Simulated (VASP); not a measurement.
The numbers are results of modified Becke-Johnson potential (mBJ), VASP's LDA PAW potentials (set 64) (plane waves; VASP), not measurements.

A VASP calculation is set up with these files.

KPOINTS:
```
Automatic mesh
0
Gamma
4 6 6
0 0 0
```

File POSCAR:
```
Si
1
    5.4843157214     0.0000000000     0.0000000000
    0.0000000000     3.8285099448     0.0000000000
    0.0000000000     0.0000000000     3.8039052016
Si
4
Direct
  0.9996204272   0.0000000000   0.0000000000
  0.2503795728   0.0000000000   0.5000000000
  0.4996204272   0.5000000000   0.5000000000
  0.7503795728   0.5000000000   0.0000000000
```

### INCAR
```
! general
SYSTEM =Si
PREC   =Accurate
ENCUT  =400
LREAL  =.FALSE.   ! projection in real space or not
LASPH  =.TRUE.

! electronic loop
EDIFF  =1E-6
NELM   =200
ALGO   =Normal   ! blocked Davidson
LMIXTAU=.TRUE.

! smearing
ISMEAR =0   ! Gaussian
SIGMA  =0.05   ! width (eV)

! functional
METAGGA=MBJ

! ions
ISIF   =0

! output
LWAVE  =.FALSE.
LCHARG =.FALSE.
LORBIT =11
```

File KPOINTS_OPT:
```
k-points along high-symmetry lines
15
Line-mode
Reciprocal
  0.000000   0.000000   0.000000 ! GAMMA
  0.500000   0.500000   0.000000 ! S

  0.000000   0.000000   0.000000 ! GAMMA
  0.000000   0.000000   0.500000 ! Z

  0.000000   0.000000   0.000000 ! GAMMA
  0.500000   0.000000   0.000000 ! X

  0.000000   0.000000   0.000000 ! GAMMA
  0.000000   0.500000   0.000000 ! Y

  0.000000   0.000000   0.000000 ! GAMMA
  0.500000   0.000000   0.500000 ! U

  0.000000   0.000000   0.000000 ! GAMMA
  0.000000   0.500000   0.500000 ! T

  0.500000   0.500000   0.000000 ! S
  0.500000   0.500000   0.500000 ! R

  0.000000   0.000000   0.500000 ! Z
  0.500000   0.500000   0.500000 ! R
```

POTCAR, in this order: Si (LDA.64 set). Program: vasp_std. Read from the step before: WAVECAR.

What VASP printed:

OSZICAR:
```
       N       E                     dE             d eps       ncg     rms          rms(c)
DAV:   1    -0.295387006368E+02   -0.29539E+02   -0.39062E+00  1152   0.203E+01    0.353E+00
DAV:   2    -0.294136814151E+02    0.12502E+00   -0.56602E-01  1168   0.636E+00    0.234E+00
DAV:   3    -0.289452353141E+02    0.46845E+00   -0.37243E-02  1348   0.158E+00    0.116E+00
DAV:   4    -0.284242993920E+02    0.52094E+00   -0.83606E-02  1172   0.201E+00    0.226E-01
DAV:   5    -0.284052355755E+02    0.19064E-01   -0.20627E-02  1176   0.105E+00    0.281E-01
DAV:   6    -0.282642733667E+02    0.14096E+00   -0.14310E-02  1196   0.858E-01    0.156E-01
DAV:   7    -0.283067067754E+02   -0.42433E-01   -0.23173E-02  1168   0.108E+00    0.132E-01
DAV:   8    -0.282462757358E+02    0.60431E-01   -0.16090E-03  1224   0.312E-01    0.195E-02
DAV:   9    -0.282510953116E+02   -0.48196E-02   -0.42838E-04  1292   0.169E-01    0.151E-02
DAV:  10    -0.282430212733E+02    0.80740E-02   -0.31571E-05  1296   0.400E-02    0.800E-03
DAV:  11    -0.282457829330E+02   -0.27617E-02   -0.34621E-05  1244   0.415E-02    0.329E-03
DAV:  12    -0.282441545660E+02    0.16284E-02   -0.20147E-06   992   0.144E-02    0.199E-03
DAV:  13    -0.282448680622E+02   -0.71350E-03   -0.61053E-07   684   0.662E-03    0.686E-04
DAV:  14    -0.282446516317E+02    0.21643E-03   -0.26227E-07   672   0.481E-03    0.928E-04
DAV:  15    -0.282447021619E+02   -0.50530E-04   -0.52838E-08   656   0.229E-03    0.812E-04
DAV:  16    -0.282449278216E+02   -0.22566E-03   -0.14353E-08   660   0.121E-03    0.323E-04
DAV:  17    -0.282450516818E+02   -0.12386E-03   -0.12156E-08   652   0.106E-03    0.241E-04
DAV:  18    -0.282451698881E+02   -0.11821E-03   -0.25709E-09   660   0.472E-04    0.138E-05
DAV:  19    -0.282452086256E+02   -0.38738E-04   -0.18397E-09   656   0.371E-04    0.457E-05
DAV:  20    -0.282452413125E+02   -0.32687E-04   -0.27487E-10   648   0.158E-04    0.960E-05
DAV:  21    -0.282452095997E+02    0.31713E-04   -0.26087E-10   640   0.144E-04    0.223E-05
DAV:  22    -0.282452039119E+02    0.56878E-05   -0.69324E-11   636   0.694E-05    0.177E-05
DAV:  23    -0.282451888260E+02    0.15086E-04   -0.85004E-12   636   0.310E-05    0.128E-05
DAV:  24    -0.282451869183E+02    0.19077E-05   -0.15613E-11   636   0.394E-05    0.802E-06
DAV:  25    -0.282451916496E+02   -0.47313E-05   -0.45033E-12   636   0.197E-05    0.515E-06
DAV:  26    -0.282451926574E+02   -0.10078E-05   -0.38239E-12   636   0.167E-05    0.315E-06
DAV:  27    -0.282451924102E+02    0.24721E-06   -0.12143E-12   636   0.757E-06
   1 F= -.28245192E+02 E0= -.28245192E+02  d E =-.265940E-13
       N       E                     dE             ncg
       N       E                     dE             ncg
       N       E                     dE             ncg
```

OUTCAR:
```
------------------------ aborting loop because EDIFF is reached ----------------------------------------
  volume of cell :       79.87
      direct lattice vectors                 reciprocal lattice vectors
     5.484315721  0.000000000  0.000000000     0.182338153  0.000000000  0.000000000
     0.000000000  3.828509945  0.000000000     0.000000000  0.261198224  0.000000000
     0.000000000  0.000000000  3.803905202     0.000000000  0.000000000  0.262887729
 POSITION                                       TOTAL-FORCE (eV/Angst)
 -----------------------------------------------------------------------------------
      5.48223      0.00000      0.00000         0.069807      0.000000     -0.000000
      1.37316      0.00000      1.90195        -0.069807     -0.000000      0.000000
      2.74008      1.91425      1.90195         0.069807     -0.000000     -0.000000
      4.11532      1.91425      0.00000        -0.069807     -0.000000      0.000000
 -----------------------------------------------------------------------------------
    total drift:                               -0.000000      0.000000     -0.000000
  FREE ENERGIE OF THE ION-ELECTRON SYSTEM (eV)
  ---------------------------------------------------
  free  energy   TOTEN  =       -28.2451924102 eV

  energy  without entropy=      -28.2451924102  energy(sigma->0) =      -28.24519241

     CMBJ =    1.0000

     CMBJA=   -0.0120

     CMBJB=    1.0230

     CMBJE=    0.5000

    CMBJ =    1.1329

 total charge

# of ion       s       p       d       tot
------------------------------------------
    1        0.674   0.934   0.000   1.607
    2        0.674   0.934   0.000   1.607
    3        0.674   0.934   0.000   1.607
    4        0.674   0.934   0.000   1.607
--------------------------------------------------
tot          2.695   3.734   0.000   6.429
```
(Selected blocks of OUTCAR.)

OUTCAR:
```
 val. band max:        5.5534809908   @ k =   0.0000   0.0000   0.0000

 cond. band min:       6.8338982156   @ k =   0.0000   0.3333   0.3333


 Fermi energy:         5.7918094474

 k-point     1 :       0.0000    0.0000    0.0000
  band No.  band energies     occupation
      1      -6.2941      2.00000
      2      -2.2439      2.00000
      3      -2.2161      2.00000
      4       2.8030      2.00000
      5       2.8877      2.00000
      6       5.3969      2.00000
      7       5.4920      2.00000
      8       5.5535      2.00000
      9       6.9349      0.00000
     10       7.0287      0.00000
     11       8.6334      0.00000
     12       8.7092      0.00000

 k-point     2 :       0.2500    0.0000    0.0000
  band No.  band energies     occupation
      1      -6.0273      2.00000
      2      -3.9503      2.00000
      3      -0.1801      2.00000
      4       3.0444      2.00000
      5       3.1277      2.00000
      6       4.1863      2.00000
      7       4.7770      2.00000
      8       4.8480      2.00000
      9       6.8733      0.00000
     10       7.7995      0.00000
     11       8.2050      0.00000
     12       9.7130      0.00000

 k-point     3 :       0.5000    0.0000    0.0000
  band No.  band energies     occupation
      1      -5.2360      2.00000
      2      -5.2360      2.00000
      3       2.0398      2.00000
      4       2.0398      2.00000
      5       3.7438      2.00000
      6       3.7438      2.00000
      7       3.8232      2.00000
      8       3.8232      2.00000
      9       7.3611      0.00000
     10       7.3611      0.00000
     11       9.3538      0.00000
     12       9.3538      0.00000

 k-point     4 :       0.0000    0.1667    0.0000
  band No.  band energies     occupation
      1      -6.0529      2.00000
      2      -2.3785      2.00000
      3      -1.9514      2.00000
      4       1.8827      2.00000
      5       3.0761      2.00000
      6       4.0160      2.00000
...
```

mBJ is a potential without an energy functional, so only the levels count. The band edges printed above are those of the 4×6×6 mesh, which misses the conduction band minimum. Along the KPOINTS_OPT lines the minimum lies at 6.696 eV, 0.86 of the way from Γ to T, so the gap is 1.14 eV and indirect.

The compound is Si in the diamond structure. This cell is periodic, with no surfaces, and is strained as a (110) film held at a nominal in-plane strain of +2 % and 0 %.
